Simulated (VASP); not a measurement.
# WSeS in VASP: single point with PBEsol+D3(BJ)

Aim: the single point of WSeS with PBEsol+D3(BJ).

All numbers are computed with VASP 6.6.1; they aren't measurements. Logs are shortened: lines on timing, memory, paths and dates and some standing lists are left out, and cuts for length are marked.

### Step 1. Starting point

The cell holds a slab with vacuum, 3 atoms: a = 3.206 Å, b = 3.206 Å, c = 25.980 Å, α = 90.00°, β = 90.00°, γ = 120.00°.

The cell was built by a generator and needn't be a form met in nature.

### Step 2. Single point, PBEsol+D3(BJ)

Contents of INCAR:

```
ALGO     = Fast           # electronic algorithm
DIPOL    = 0.5 0.5 0.349
EDIFF    = 1E-6           # SCF threshold, eV
ENCUT    = 520            # plane-wave cutoff, eV
GGA      = PS             # functional
IDIPOL   = 3            
ISIF     = 2              # what is computed and relaxed
ISMEAR   = 0              # smearing method
IVDW     = 12             # dispersion correction
LASPH    = True           # aspherical terms in the spheres
LCHARG   = False          # write CHGCAR
LDIPOL   = True         
LREAL    = False          # projectors in reciprocal space
LWAVE    = False          # write WAVECAR
NBANDS   = 20             # bands
NELM     = 100            # most SCF steps
PREC     = Accurate       # precision mode
SIGMA    = 0.04           # smearing width, eV
```

Contents of KPOINTS:

```
k-points
0
Gamma
  12 12 1
```

Contents of POSCAR:

```
WSeS
1.0
    3.2057022879      0.0000000000      0.0000000000
   -1.6028511439      2.7762196183      0.0000000000
    0.0000000000      0.0000000000     25.9800000000
S W Se
1 1 1
Direct
    0.6666666667      0.3333333333      0.2879783161
    0.3333333333      0.6666666667      0.3468971223
    0.6666666667      0.3333333333      0.4123917571
```

Potentials or basis: VASP PAW PBE potentials, release 64 (S, W_sv, Se).

On the command line:

```console
$ cat potpaw_PBE.64/S/POTCAR potpaw_PBE.64/W_sv/POTCAR potpaw_PBE.64/Se/POTCAR > POTCAR
$ mpirun -np 1 vasp_std > vasp.out
```

OUTCAR:

```text
EDIFF = 1E-6
   ENCUT = 520
   GGA = PS
   ISIF = 2
   ISMEAR = 0
   IVDW = 12
   LASPH = True
   LREAL = False
   NELM = 100
   PREC = Accurate
 IVDW          = 12

 ion  position               nearest neighbor table
   1  0.667  0.333  0.288-   2 2.40   2 2.40   2 2.40
   2  0.333  0.667  0.347-   1 2.40   1 2.40   1 2.40   3 2.51   3 2.51   3 2.51
   3  0.667  0.333  0.412-   2 2.51   2 2.51   2 2.51

  LATTYP: Found a hexagonal cell.
 ALAT       =     3.2057022879
 C/A-ratio  =     8.1043084063

  Lattice vectors:

 A1 = (   3.2057022879,   0.0000000000,   0.0000000000)
 A2 = (  -1.6028511439,   2.7762196183,   0.0000000000)
 A3 = (   0.0000000000,   0.0000000000,  25.9800000000)

Analysis of symmetry for initial positions (statically):
=====================================================================
 Subroutine PRICEL returns:
 Original cell was already a primitive cell.

 Routine SETGRP: Setting up the symmetry group for a
 hexagonal supercell.

 Subroutine GETGRP returns: Found  6 space group operations
 (whereof  6 operations were pure point group operations)
 out of a pool of 24 trial point group operations.

The static configuration has the point symmetry C_3v.

Analysis of symmetry for dynamics (positions and initial velocities):
=====================================================================
 Subroutine PRICEL returns:
 Original cell was already a primitive cell.

 Routine SETGRP: Setting up the symmetry group for a
 hexagonal supercell.

 Subroutine GETGRP returns: Found  6 space group operations
 (whereof  6 operations were pure point group operations)
 out of a pool of 24 trial point group operations.

The dynamic configuration has the point symmetry C_3v.

 Subroutine INISYM returns: Found  6 space group operations
 (whereof  6 operations are pure point group operations),
 and found     1 'primitive' translations

----------------------------------------------------------------------------------------

                                     Primitive cell

  volume of cell :     231.2151

  direct lattice vectors                    reciprocal lattice vectors
     3.205702288  0.000000000  0.000000000     0.311944126  0.180101025  0.000000000
    -1.602851144  2.776219618  0.000000000     0.000000000  0.360202051  0.000000000
     0.000000000  0.000000000 25.980000000     0.000000000  0.000000000  0.038491147

  length of vectors
     3.205702288  3.205702288 25.980000000     0.360202051  0.360202051  0.038491147

  position of ions in fractional coordinates (direct lattice)
     0.666666667  0.333333333  0.287978316
     0.333333333  0.666666667  0.346897122
     0.666666667  0.333333333  0.412391757

  ion indices of the primitive-cell ions
   primitive index   ion index
                 1           1
                 2           2
                 3           3

----------------------------------------------------------------------------------------

 KPOINTS: k-points

Automatic generation of k-mesh.
 Grid dimensions read from file:
 generate k-points for:   12   12    1

 Generating k-lattice:

  Cartesian coordinates                     Fractional coordinates (reciprocal lattice)
     0.025995344  0.015008419  0.000000000     0.083333333  0.000000000  0.000000000
     0.000000000  0.030016838  0.000000000     0.000000000  0.083333333  0.000000000
     0.000000000  0.000000000  0.038491147     0.000000000  0.000000000  1.000000000

  Length of vectors
     0.030016838  0.030016838  0.038491147

  Shift w.r.t. Gamma in fractional coordinates (k-lattice)
     0.000000000  0.000000000  0.000000000

 Subroutine IBZKPT returns following result:
 ===========================================

 Found     19 irreducible k-points:

 Following reciprocal coordinates:
            Coordinates               Weight
  0.000000  0.000000  0.000000      1.000000
  0.083333 -0.000000  0.000000      6.000000
  0.166667 -0.000000  0.000000      6.000000
  0.250000 -0.000000  0.000000      6.000000
  0.333333 -0.000000  0.000000      6.000000
  0.416667 -0.000000  0.000000      6.000000
[... 11 lines left out ...]
  0.333333  0.250000  0.000000     12.000000
  0.333333  0.333333  0.000000      2.000000
   k-points           NKPTS =     19   k-points in BZ     NKDIM =     19   number of bands    NBANDS=     20
   number of dos      NEDOS =    301   number of ions     NIONS =      3
   total plane-waves  NPLWV = 112896
   dimension x,y,z NGX =    24 NGY =   24 NGZ =  196
   dimension x,y,z NGXF=    48 NGYF=   48 NGZF=  392
   ions per type =               1   1   1
   NGX,Y,Z   is equivalent  to a cutoff of  12.45, 12.45, 12.54 a.u.
   NGXF,Y,Z  is equivalent  to a cutoff of  24.89, 24.89, 25.08 a.u.
 SYSTEM =  unknown system
   PREC   = accura    normal or accurate (medium, high low for compatibility)
   ISTART =      0    job   : 0-new  1-cont  2-samecut
   ICHARG =      2    charge: 1-file 2-atom 10-const
   ISPIN  =      1    spin polarized calculation?
   LNONCOLLINEAR =      F non collinear calculations
   LSORBIT =      F    spin-orbit coupling
   LASPH  =      T    aspherical Exc in radial PAW
   ENCUT  =  520.0 eV  38.22 Ry    6.18 a.u.   5.96  5.96 48.31*2*pi/ulx,y,z
   NELM   =    100;   NELMIN=  2; NELMDL= -5     # of ELM steps
   EDIFF  = 0.1E-05   stopping-criterion for ELM
   LREAL  =      F    real-space projection
   EDIFFG = 0.1E-04   stopping-criterion for IOM
   NSW    =      0    number of steps for IOM
   IBRION =     -1    ionic relax: 0-MD 1-quasi-New 2-CG
   NFREE  =      0    steps in history (QN), initial steepest desc. (CG)
   ISIF   =      2    stress and relaxation
   ISYM   =      2    0-nonsym 1-usesym 2-fastsym
   POTIM  = 0.5000    time-step for ionic-motion
   TEBEG  =    0.0;   TEEND  =   0.0 temperature during run
   PSTRESS=    0.0 pullay stress
   NELECT =      26.0000    total number of electrons
   NUPDOWN=      -1.0000    fix difference up-down
   EMIN   =  10.00;   EMAX   =-10.00  energy-range for DOS
   EFERMI =   0.00;   METHOD = LEGACY
   ISMEAR =     0;   SIGMA  =   0.04  broadening in eV -4-tet -1-fermi 0-gaus
   EFERMI_NEDOS =   21; number of points for ismear=-14 and -15
   IALGO  =     68    algorithm
   IMIX   =      4    mixing-type and parameters
     AMIX     =   0.40;   BMIX     =  1.00
     AMIX_MAG =   1.60;   BMIX_MAG =  1.00
  volume/ion in A,a.u.               =      77.07       520.11
  Fermi-wavevector in a.u.,A,eV,Ry     =   0.790182  1.493228  8.495313  0.624388
  Thomas-Fermi vector in A             =   1.895473
   LORBIT       =      0    0 simple, 1 ext, 2 COOP (PROOUT), +10 PAW based schemes
   GGA     = PS    functional components
   LHFCALC =     F    Hartree Fock is set to
   AEXX    =    0.0000 exact exchange contribution
   IVDW    =    12    specifies the selected vdW correction
   LEPSILON=     F    determine dielectric tensor
   LRPA    =     F    only Hartree local field effects (RPA)
 non-spin polarized calculation
 RMM-DIIS sequential band-by-band and
 Gauss-broadening in eV      SIGMA  =   0.04
  energy-cutoff  :      520.00
  volume of cell :      231.22
 maximum number of plane-waves:      6312
 NGX is ok and might be reduce to    24
   NGX = 11   NGY = 11   NGZ = 97

 dipolmoment           0.000000      0.000000      0.000015 electrons x Angstroem

 number of electron      26.0000003 magnetization

 dipolmoment           0.000000      0.000000     -0.033261 electrons x Angstroem

 Free energy of the ion-electron system (eV)
  ---------------------------------------------------
  ext. energy  EPLUGINS =         0.00000000
  ---------------------------------------------------
  free energy    TOTEN  =       -24.21289258 eV

  energy without entropy =      -24.21289258  energy(sigma->0) =      -24.21289258

 E-fermi :  -2.2647     XC(G=0):  -3.0716

 val. band max:       -2.5771609442   @ k =   0.3333   0.3333   0.0000
 cond. band min:      -0.7502788220   @ k =   0.3333   0.3333   0.0000
 fundamental gap:      1.8268821222
 Fermi energy:        -2.2647217248

 k-point     1 :       0.0000    0.0000    0.0000
  band No.  band energies     occupation
      1     -76.4622      2.00000
      2     -40.7396      2.00000
      3     -40.5643      2.00000
      4     -40.5643      2.00000
      5     -17.5163      2.00000
      6     -15.9280      2.00000
[... 12 lines left out ...]
     19       2.6804      0.00000
     20       2.9434      0.00000

 k-point     2 :       0.0833   -0.0000    0.0000
  band No.  band energies     occupation
      1     -76.4612      2.00000
      2     -40.7356      2.00000
      3     -40.5857      2.00000
      4     -40.5693      2.00000
      5     -17.4016      2.00000
      6     -15.8768      2.00000
[... 12 lines left out ...]
     19       2.9642      0.00000
     20       3.1270      0.00000

 k-point     3 :       0.1667   -0.0000    0.0000
  band No.  band energies     occupation
      1     -76.4584      2.00000
      2     -40.7248      2.00000
      3     -40.6436      2.00000
      4     -40.5828      2.00000
      5     -17.0733      2.00000
      6     -15.7313      2.00000
[... 12 lines left out ...]
     19       3.4184      0.00000
     20       3.4497      0.00000

 k-point     4 :       0.2500   -0.0000    0.0000
  band No.  band energies     occupation
      1     -76.4546      2.00000
      2     -40.7219      2.00000
      3     -40.7099      2.00000
      4     -40.6012      2.00000
      5     -16.5796      2.00000
      6     -15.5166      2.00000
[... 314 lines left out ...]
 k-point    18 :       0.3333    0.2500    0.0000
  band No.  band energies     occupation
      1     -76.4456      2.00000
      2     -40.8217      2.00000
      3     -40.7281      2.00000
      4     -40.6748      2.00000
      5     -15.0923      2.00000
      6     -14.8645      2.00000
[... 12 lines left out ...]
     19       4.9676      0.00000
     20       6.3183      0.00000

 k-point    19 :       0.3333    0.3333    0.0000
  band No.  band energies     occupation
      1     -76.4451      2.00000
      2     -40.7973      2.00000
      3     -40.7655      2.00000
      4     -40.6728      2.00000
      5     -14.9968      2.00000
      6     -14.8119      2.00000
[... 12 lines left out ...]
     19       4.3268      0.00000
     20       6.6024      0.00000

------------------------ aborting loop because EDIFF is reached ----------------------------------------

 vacuum level on the upper side and lower side of the slab       (xc-potential included)        -0.339         0.324

 Edisp (eV)   -0.80582

 E8    (eV) :    -0.5532

  FORCE on cell =-STRESS in cart. coord.  units (eV):
  Direction    XX          YY          ZZ          XY          YZ          ZX
  --------------------------------------------------------------------------------------
  -------------------------------------------------------------------------------------
  Total      -0.59835    -0.59835     0.19663    -0.00000     0.00000     0.00000
  in kB      -4.14616    -4.14616     1.36250    -0.00000     0.00000     0.00000
  external pressure =       -2.31 kB  Pullay stress =        0.00 kB

 VOLUME and BASIS-vectors are now :
 -----------------------------------------------------------------------------
  energy-cutoff  :      520.00
  volume of cell :      231.22
      direct lattice vectors                 reciprocal lattice vectors
     3.205702288  0.000000000  0.000000000     0.311944126  0.180101025  0.000000000
    -1.602851144  2.776219618  0.000000000     0.000000000  0.360202051  0.000000000
     0.000000000  0.000000000 25.980000000     0.000000000  0.000000000  0.038491147

 POSITION                                       TOTAL-FORCE (eV/Angst)
 -----------------------------------------------------------------------------------
      1.60285      0.92541      7.48168         0.000000     -0.000000     -0.034310
     -0.00000      1.85081      9.01239        -0.000000      0.000000     -0.063610
      1.60285      0.92541     10.71394         0.000000      0.000000      0.097919
 -----------------------------------------------------------------------------------
    total drift:                                0.000000      0.000000     -0.000004

  FREE ENERGIE OF THE ION-ELECTRON SYSTEM (eV)
  ---------------------------------------------------
  free  energy   TOTEN  =       -25.0187152023 eV

  energy  without entropy=      -25.0187152023  energy(sigma->0) =      -25.01871520

 vacuum level on the upper side and lower side of the slab         2.526         3.203
```

It took 86 s on 1 thread of Intel Xeon Platinum 8488C (Sapphire Rapids), shared host; peak memory 0.39 GiB.

Results:

| Quantity | Value |
| --- | --- |
| Free energy | -25.0187 eV |
| Largest force | 0.098 eV/Å |
| Band gap on the k mesh | 1.83 eV, direct |
| Dispersion energy per atom | -0.269 eV |

Forces in eV/Å, atoms in the order of the input:
```
S    0.000  0.000 -0.034
W    0.000  0.000 -0.064
Se   0.000  0.000  0.098
```

Caveat: the PAW data sets were made with another functional, which shifts forces and pressure a little; spin-orbit coupling is left out, which moves the levels of the heavy elements.
